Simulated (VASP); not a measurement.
A cell of Sn (diamond) near equilibrium:

```yaml
crystal:
  lattice:
    - [0.00000, 3.28233, 3.28233]
    - [3.28233, 0.00000, 3.28233]
    - [3.28233, 3.28233, 0.00000]
  atoms:
    - { symbol: Sn, position: [0.00000, 0.00000, 0.00000] }
    - { symbol: Sn, position: [0.25000, 0.25000, 0.25000] }
```

These are r2SCAN meta-GGA, VASP's PBE PAW potentials (set 64) (plane waves; VASP 6.6.1) values and carry that method's errors.

| run | ΔE (meV/atom) | σxx | σyy | σzz | largest shear component, with its sign (GPa) | largest force (eV/Å) |
|---|---|---|---|---|---|---|
| as it is | 0.0 | 0.01 | 0.01 | 0.01 | 0.00 | 0.000 |
| after one change | 39.9 | 3.23 | 4.86 | 4.86 | 0.00 | 0.000 |
Stress is in GPa, positive when the cell is compressed.

Name the change that produced these shifts.
A. uniaxial strain of -1.5 % along x
B. biaxial strain of -4.0 % in the yz plane
C. isotropic strain of -0.5 %
D. uniaxial strain of -2.0 % along x

B, biaxial strain of -4.0 % in the yz plane

The compound is Sn in the diamond structure, grey tin, stable below 13 °C.
